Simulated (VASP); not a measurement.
# BaNi2P2 with PBEsol + U: from relaxation to properties, part 9 of 13

Aim: relax BaNi2P2, then compute properties on the relaxed cell. Left out of this account: 1 further run (bands with PBEsol + U: it shows nothing beyond the runs told). The start is a computed cell from the Materials Project.

VASP 6.6.1, plane waves and PAW; the level of theory is named at each step.

Still holding for the runs below: This run allows spin, but its moments start at zero, where symmetry between the spins tends to hold them, although Ni can carry a moment. The k-mesh is coarse for a metal. A U on the itinerant d states of such a compound is hard to justify; it moves the bands at the Fermi level.

So far. Step 9 (Second relaxation): It ends with a largest force of 0.002 eV/Å and a pressure of 0.05 GPa. Step 10 (Single point with fields (PBEsol + U)): In this run the pressure is 0.04 GPa, small enough to go on.

## (11) Bands along the symmetry lines (PBEsol + U)

Level of this step: PBEsol, DFT+U (Ni d 3 eV), zero-moment start; plane waves and PAW (Ba_sv, Ni, P) (VASP).

The mesh alone shows little of the dispersion and can miss band extrema, so KPOINTS_OPT adds a path through the symmetry points after the self-consistent cycle.

The input, INCAR:

```
SYSTEM = BaNi2P2
PREC = Accurate
ENCUT = 400
EDIFF = 1E-06
NELM = 100
ISMEAR = 0
SIGMA = 0.05
LREAL = .FALSE.
ALGO = Normal
GGA = PS
NBANDS = 37
ISPIN = 2
MAGMOM = -0 -0 -0 -0 -0
LDAU = .TRUE.
LDAUTYPE = 2
LDAUL = -1 2 -1
LDAUU = 0 3 0
LDAUJ = 0 0 0
LDAUPRINT = 1
LASPH = .TRUE.
LMAXMIX = 4
LORBIT = 11
LWAVE = .FALSE.
LCHARG = .FALSE.
KPAR = 8
```

The input, POSCAR:

```
BaNi2P2
1.0
   -3.8973107115      0.0000000000      0.0000000000
    0.0000000000      3.8973107115      0.0000000000
    1.9486553558     -1.9486553558     -5.8078094482
Ba Ni P
1 2 2
Direct
    0.0000000000      0.0000000000      0.0000000000
    0.7500000000      0.2500000000      0.5000000000
    0.2500000000      0.7500000000      0.5000000000
    0.3373467814      0.3373467814      0.6746935628
    0.6626532186      0.6626532186      0.3253064372
```

The input, KPOINTS:

```
Automatic mesh
0
Gamma
6 6 6
0 0 0
```

The input, KPOINTS_OPT:

```
Line mode
16
Line-mode
Reciprocal
  0.00000000   0.00000000   0.00000000 GAMMA
 -0.50000000   0.50000000   0.00000000 X

 -0.50000000   0.50000000   0.00000000 X
 -0.44371206   0.55628794  -0.05628794 Y

 -0.44371206   0.55628794  -0.05628794 Y
  0.00000000   0.55628794  -0.27814397 S

  0.00000000   0.55628794  -0.27814397 S
  0.00000000   0.00000000   0.00000000 GAMMA

  0.00000000   0.00000000   0.00000000 GAMMA
  0.00000000   0.00000000   0.50000000 Z

  0.00000000   0.00000000   0.50000000 Z
  0.00000000   0.44371206   0.27814397 S1

  0.00000000   0.44371206   0.27814397 S1
  0.00000000   0.50000000   0.00000000 N

  0.00000000   0.50000000   0.00000000 N
 -0.50000000   0.50000000   0.25000000 P

 -0.50000000   0.50000000   0.25000000 P
 -0.44371206   0.44371206   0.50000000 Y1

 -0.44371206   0.44371206   0.50000000 Y1
  0.00000000   0.00000000   0.50000000 Z

 -0.50000000   0.50000000   0.00000000 X
 -0.50000000   0.50000000   0.25000000 P
```

The projector-augmented-wave data sets are Ba_sv, Ni and P (PBE family, release 64).

The run is started by

```bash
$ mpirun -np 8 vasp_std
```

The log of the run:

```text
[... set-up lines as in an earlier step ...]
 entering main loop
       N       E                     dE             d eps       ncg     rms          rms(c)
DAV:   1     0.260051829767E+03    0.26005E+03   -0.14418E+04  4440   0.941E+02
DAV:   2    -0.520979425959E+01   -0.26526E+03   -0.24632E+03  4628   0.246E+02
DAV:   3    -0.283436847356E+02   -0.23134E+02   -0.22378E+02  5289   0.819E+01
DAV:   4    -0.290488882001E+02   -0.70520E+00   -0.70154E+00  5782   0.134E+01
DAV:   5    -0.290677302130E+02   -0.18842E-01   -0.18835E-01  5665   0.210E+00    0.207E+01
DAV:   6    -0.346167602990E+02   -0.55490E+01   -0.48597E+01  5361   0.953E+01    0.265E+01
DAV:   7    -0.266130702581E+02    0.80037E+01   -0.15108E+01  5616   0.609E+01    0.547E+00
DAV:   8    -0.264909149725E+02    0.12216E+00   -0.17568E+00  6508   0.148E+01    0.379E+00
DAV:   9    -0.264420922854E+02    0.48823E-01   -0.35213E-01  6672   0.622E+00    0.731E-01
DAV:  10    -0.264429358455E+02   -0.84356E-03   -0.19944E-02  5217   0.689E-01    0.357E-01
DAV:  11    -0.264431949728E+02   -0.25913E-03   -0.14497E-03  5673   0.207E-01    0.164E-01
DAV:  12    -0.264433117399E+02   -0.11677E-03   -0.29247E-04  5443   0.971E-02    0.585E-02
DAV:  13    -0.264433069608E+02    0.47790E-05   -0.18451E-05  5630   0.318E-02    0.337E-02
DAV:  14    -0.264433047950E+02    0.21658E-05   -0.45968E-06  6393   0.190E-02    0.128E-02
DAV:  15    -0.264433046493E+02    0.14577E-06   -0.22790E-06  4391   0.907E-03
   1 F= -.26443305E+02 E0= -.26440511E+02  d E =-.558656E-02  mag=     0.0000
 Start KPOINTS_OPT (optional k-point list driver)
k-point batch [1-30\176]
       N       E                     dE             ncg
DAV:   1     0.843077051775E+04   -0.20373E+05     4440
DAV:   2     0.656738064405E+03   -0.77740E+04     4595
DAV:   3    -0.419773592858E+01   -0.66094E+03     5472
DAV:   4    -0.232739326852E+02   -0.19076E+02     5947
DAV:   5    -0.236822614000E+02   -0.40833E+00     5897
DAV:   6    -0.236974687942E+02   -0.15207E-01     6363
DAV:   7    -0.236976152236E+02   -0.14643E-03     5993
DAV:   8    -0.236976197335E+02   -0.45099E-05     4293
DAV:   9    -0.236976201519E+02   -0.41840E-06     3886
[...]
k-point batch [151-176\176]
       N       E                     dE             ncg
DAV:   1     0.116352763410E+05   -0.19481E+05     3848
DAV:   2     0.493325152219E+04   -0.67020E+04     3949
DAV:   3     0.436379343420E+04   -0.56946E+03     4807
DAV:   4     0.434710632563E+04   -0.16687E+02     5175
DAV:   5     0.434674280671E+04   -0.36352E+00     5177
DAV:   6     0.434673119493E+04   -0.11612E-01     5370
DAV:   7     0.434673086608E+04   -0.32885E-03     5232
DAV:   8     0.434673085364E+04   -0.12445E-04     3854
DAV:   9     0.434673085278E+04   -0.85492E-06     3401
```

Wall time 1.8 min (8 MPI ranks of AMD EPYC 7R43, shared host); peak memory 2.6 GiB; 12 min of CPU time.

OUTCAR, selected parts (step 11):

```text
   k-points           NKPTS =     30   k-points in BZ     NKDIM =     30   number of bands    NBANDS=     37

   NELECT =      40.0000    total number of electrons

atom =   2  type =  2  l = 2

 onsite density matrix

spin component  1

  0.9126 -0.0000 -0.0000  0.0000 -0.0000
 -0.0000  0.8605  0.0000  0.0000 -0.0000
 -0.0000  0.0000  0.8824 -0.0000 -0.0000
  0.0000  0.0000 -0.0000  0.8605 -0.0000
 -0.0000 -0.0000 -0.0000 -0.0000  0.8143

spin component  2

 occupancies and eigenvectors

  o =  0.8143  v = -0.0000 -0.0000 -0.0000 -0.0000 -1.0000  0.0000  0.0000  0.0000  0.0000  0.0000      0.0000  0.0000  0.0000  0.0000  0.0000  0.0000  0.0000  0.0000  0.0000  0.0000
  o =  0.8143  v =  0.0000  0.0000  0.0000  0.0000  0.0000 -0.0000 -0.0000 -0.0000 -0.0000 -1.0000      0.0000  0.0000  0.0000  0.0000  0.0000  0.0000  0.0000  0.0000  0.0000  0.0000
  o =  0.8605  v =  0.0000  0.0000  0.0000  0.0000  0.0000 -0.0000 -0.8519  0.0000  0.5238  0.0000      0.0000  0.0000  0.0000  0.0000  0.0000  0.0000  0.0000  0.0000  0.0000  0.0000
  o =  0.8605  v =  0.0000  0.0000  0.0000  0.0000  0.0000  0.0000 -0.5238 -0.0000 -0.8519  0.0000      0.0000  0.0000  0.0000  0.0000  0.0000  0.0000  0.0000  0.0000  0.0000  0.0000
  o =  0.8605  v = -0.0000 -0.7037  0.0000  0.7105 -0.0000  0.0000  0.0000  0.0000  0.0000  0.0000      0.0000  0.0000  0.0000  0.0000  0.0000  0.0000  0.0000  0.0000  0.0000  0.0000
  o =  0.8605  v =  0.0000  0.7105 -0.0000  0.7037 -0.0000  0.0000  0.0000  0.0000  0.0000  0.0000      0.0000  0.0000  0.0000  0.0000  0.0000  0.0000  0.0000  0.0000  0.0000  0.0000
  o =  0.8824  v =  0.0000  0.0000  0.0000  0.0000  0.0000 -0.0000 -0.0000 -1.0000  0.0000  0.0000      0.0000  0.0000  0.0000  0.0000  0.0000  0.0000  0.0000  0.0000  0.0000  0.0000
  o =  0.8824  v = -0.0000 -0.0000 -1.0000  0.0000  0.0000  0.0000  0.0000  0.0000  0.0000  0.0000      0.0000  0.0000  0.0000  0.0000  0.0000  0.0000  0.0000  0.0000  0.0000  0.0000
  o =  0.9126  v =  1.0000 -0.0000 -0.0000  0.0000 -0.0000  0.0000  0.0000  0.0000  0.0000  0.0000      0.0000  0.0000  0.0000  0.0000  0.0000  0.0000  0.0000  0.0000  0.0000  0.0000
  o =  0.9126  v =  0.0000  0.0000  0.0000  0.0000  0.0000  1.0000 -0.0000 -0.0000  0.0000 -0.0000      0.0000  0.0000  0.0000  0.0000  0.0000  0.0000  0.0000  0.0000  0.0000  0.0000

atom =   3  type =  2  l = 2

 onsite density matrix

spin component  1

  0.9126 -0.0000 -0.0000  0.0000  0.0000
 -0.0000  0.8605  0.0000  0.0000 -0.0000
 -0.0000  0.0000  0.8824 -0.0000  0.0000
  0.0000  0.0000 -0.0000  0.8605 -0.0000
  0.0000 -0.0000  0.0000 -0.0000  0.8143

spin component  2

 occupancies and eigenvectors

  o =  0.8143  v =  0.0000 -0.0000  0.0000 -0.0000 -1.0000  0.0000  0.0000  0.0000  0.0000  0.0000      0.0000  0.0000  0.0000  0.0000  0.0000  0.0000  0.0000  0.0000  0.0000  0.0000
  o =  0.8143  v =  0.0000  0.0000  0.0000  0.0000  0.0000  0.0000 -0.0000  0.0000 -0.0000 -1.0000      0.0000  0.0000  0.0000  0.0000  0.0000  0.0000  0.0000  0.0000  0.0000  0.0000
  o =  0.8605  v =  0.0000  0.0000  0.0000  0.0000  0.0000 -0.0000 -0.7628  0.0000  0.6466  0.0000      0.0000  0.0000  0.0000  0.0000  0.0000  0.0000  0.0000  0.0000  0.0000  0.0000
  o =  0.8605  v =  0.0000  0.0000  0.0000  0.0000  0.0000 -0.0000  0.6466  0.0000  0.7628 -0.0000      0.0000  0.0000  0.0000  0.0000  0.0000  0.0000  0.0000  0.0000  0.0000  0.0000
  o =  0.8605  v = -0.0000  0.2533  0.0000  0.9674 -0.0000  0.0000  0.0000  0.0000  0.0000  0.0000      0.0000  0.0000  0.0000  0.0000  0.0000  0.0000  0.0000  0.0000  0.0000  0.0000
  o =  0.8605  v = -0.0000 -0.9674  0.0000  0.2533  0.0000  0.0000  0.0000  0.0000  0.0000  0.0000      0.0000  0.0000  0.0000  0.0000  0.0000  0.0000  0.0000  0.0000  0.0000  0.0000
  o =  0.8824  v =  0.0000  0.0000  0.0000  0.0000  0.0000  0.0000  0.0000  1.0000 -0.0000  0.0000      0.0000  0.0000  0.0000  0.0000  0.0000  0.0000  0.0000  0.0000  0.0000  0.0000
  o =  0.8824  v =  0.0000  0.0000  1.0000 -0.0000  0.0000  0.0000  0.0000  0.0000  0.0000  0.0000      0.0000  0.0000  0.0000  0.0000  0.0000  0.0000  0.0000  0.0000  0.0000  0.0000
  o =  0.9126  v =  1.0000 -0.0000 -0.0000  0.0000  0.0000  0.0000  0.0000  0.0000  0.0000  0.0000      0.0000  0.0000  0.0000  0.0000  0.0000  0.0000  0.0000  0.0000  0.0000  0.0000
  o =  0.9126  v =  0.0000  0.0000  0.0000  0.0000  0.0000  1.0000 -0.0000 -0.0000  0.0000  0.0000      0.0000  0.0000  0.0000  0.0000  0.0000  0.0000  0.0000  0.0000  0.0000  0.0000

 E-fermi :   6.5378

 spin component 1
 k-point     1 :       0.0000    0.0000    0.0000
  band No.  band energies     occupation
    ...
     15       4.4828      1.00000
     16       4.7815      1.00000
     17       4.9997      1.00000
     18       4.9997      1.00000
     19       5.0285      1.00000
     20       6.9580      0.00000
     21       8.5613      0.00000
     22       8.5613      0.00000
     23       9.4473      0.00000
     24       9.7484      0.00000
    ...

 k-point     2 :       0.1667    0.0000   -0.0000
  band No.  band energies     occupation
    ...
     15       4.3421      1.00000
     16       4.5671      1.00000
     17       4.6289      1.00000
     18       4.8968      1.00000
     19       5.6152      1.00000
     20       6.7849      0.00000
     21       8.1880      0.00000
     22       8.4899      0.00000
     23       8.9482      0.00000
     24      10.2232      0.00000
    ...

  Total        0.0163494      0.0163494     -0.0053048      0.0000000     -0.0000000      0.0000000
  in kB        0.2969413      0.2969413     -0.0963461      0.0000000     -0.0000000      0.0000000
  external PRESSURE =       0.1658455 kB  Pullay stress =       0.0000000 kB

 POSITION                                       TOTAL-FORCE (eV/Angst)
 -----------------------------------------------------------------------------------
      0.00000      0.00000      0.00000        -0.000000     -0.000000      0.000000
     -1.94866     -0.00000     -2.90390        -0.000000     -0.000000      0.000000
      0.00000      1.94866     -2.90390         0.000000      0.000000      0.000000
      0.00000     -0.00000     -3.91849         0.000000     -0.000000     -0.001839
     -1.94866      1.94866     -1.88932        -0.000000      0.000000      0.001839
 -----------------------------------------------------------------------------------
    total drift:                               -0.000000      0.000000     -0.000000

  FREE ENERGIE OF THE ION-ELECTRON SYSTEM (eV)
  ---------------------------------------------------
  free  energy   TOTEN  =       -26.4433046493 eV

  energy  without entropy=      -26.4377180899  energy(sigma->0) =      -26.44051137

 magnetization (x)
# of ion       s       p       d       tot
------------------------------------------
    1        0.000  -0.000   0.000   0.000
    2        0.000   0.000   0.000   0.000
    3        0.000   0.000   0.000   0.000
    4        0.000   0.000   0.000   0.000
    5        0.000   0.000   0.000   0.000
--------------------------------------------------
tot          0.000   0.000   0.000   0.000

[... 8 parts as in an earlier step ...]

[... 9 further parts left out ...]
```

The cell is typed on its shortest vectors, so the axes of tensors and the coordinates of k-points follow the printed cell and not the standard setting.

This step gave:

- bands: 37
- pressure: 0.01658 GPa

Both spin channels agree. Electronic bands along the path, in eV, zero at the Fermi level; # counts the bands kept:

```csv
point,#11,#12,#13,#14,#15,#16,#17,#18
Γ,-1.54,-1.54,-1.51,0.42,2.02,2.02,2.91,3.21
0.53 of the way,-2.19,-1.94,-1.14,0.08,0.11,1.56,3.54,3.92
X,-2.20,-1.84,-1.29,-1.18,-1.09,-0.81,3.49,4.24
0.53 of the way,-2.21,-1.79,-1.32,-1.11,-1.08,-0.83,3.53,4.28
Y,-2.21,-1.67,-1.34,-1.08,-1.01,-0.86,3.63,4.39
0.53 of the way,-2.30,-1.63,-0.69,-0.31,-0.24,0.32,2.77,4.21
S,-2.18,-1.56,0.21,0.28,1.15,1.29,1.93,3.04
0.53 of the way,-2.08,-1.64,-0.51,-0.17,1.24,1.97,2.54,3.97
Γ,-1.54,-1.54,-1.51,0.42,2.02,2.02,2.91,3.21
0.47 of the way,-1.48,-1.44,-1.44,0.53,1.81,1.94,1.94,2.84
Z,-1.31,-1.31,-0.40,-0.20,0.65,1.82,1.82,2.49
0.47 of the way,-2.03,-0.68,-0.59,0.36,1.25,1.36,1.82,3.21
S1,-2.18,-1.56,0.21,0.28,1.15,1.29,1.93,3.04
0.47 of the way,-2.10,-1.71,0.28,0.28,1.00,1.05,2.31,3.07
N,-1.96,-1.91,0.32,0.43,0.78,0.92,2.50,3.20
0.53 of the way,-2.33,-1.83,-0.81,-0.68,-0.59,0.22,3.75,4.09
P,-2.21,-1.41,-1.41,-1.31,-1.05,-1.05,4.31,4.50
0.47 of the way,-2.21,-1.65,-1.33,-1.20,-1.08,-0.88,3.76,4.50
Y1,-2.21,-1.67,-1.34,-1.08,-1.01,-0.86,3.63,4.39
0.53 of the way,-2.14,-1.04,-0.73,0.17,0.28,0.95,2.40,2.45
Z,-1.31,-1.31,-0.40,-0.20,0.65,1.82,1.82,2.49
jump to X,-2.20,-1.84,-1.29,-1.18,-1.09,-0.81,3.49,4.24
0.47 of the way,-2.21,-1.72,-1.30,-1.20,-1.08,-0.91,3.70,4.41
P,-2.21,-1.41,-1.41,-1.31,-1.05,-1.05,4.31,4.50
```

Of the projections kept (Ba, Ni, P), the largest for each band there; the rest of the weight can lie on other orbitals:

| point | #11 | #12 | #13 | #14 | #15 | #16 | #17 | #18 |
| --- | --- | --- | --- | --- | --- | --- | --- | --- |
| Γ | Ni 0.90 | Ni 0.90 | Ni 1.00 | Ba 0.89 | Ni 0.55 | Ni 0.55 | Ni 0.60 | Ni 1.00 |
| X | Ni 1.00 | Ni 0.78 | P 0.54 | Ni 0.95 | Ni 0.94 | Ni 0.67 | Ba 0.48 | Ba 0.63 |
| Y | Ni 1.00 | Ni 0.81 | Ni 0.68 | Ni 0.94 | Ni 0.83 | Ni 0.68 | Ba 0.49 | Ba 0.64 |
| S | Ni 0.91 | Ni 0.86 | Ni 0.69 | Ni 0.62 | Ni 0.66 | Ni 0.62 | Ba 0.64 | Ba 0.42 |
| Γ | Ni 0.90 | Ni 0.90 | Ni 1.00 | Ba 0.89 | Ni 0.55 | Ni 0.55 | Ni 0.60 | Ni 1.00 |
| Z | Ni 0.88 | Ni 0.88 | Ni 0.70 | Ba 0.49 | Ba 0.57 | Ni 0.56 | Ni 0.56 | Ni 0.69 |

There is no gap at this level.

[end of part 9 of 13]

[Lines on the potential files, build, host, timing and source positions are cut from VASP's logs without a mark.]

[Logs are printed without paths, hosts, clocks, repeated set-up lines and the standing remarks that a program may print on its own settings, such as how far it seeks lower states.]

[Hosts, paths, dates, database ids (printed as entryN), source tags and the programs' standing remarks are cut or masked in the printed files.]

[A measured line is paired with the nearest computed mode of its activity, which favours agreement.]

[In band tables of VASP the shares of atoms and orbitals are scaled to a sum of 1 inside the atoms' spheres.]
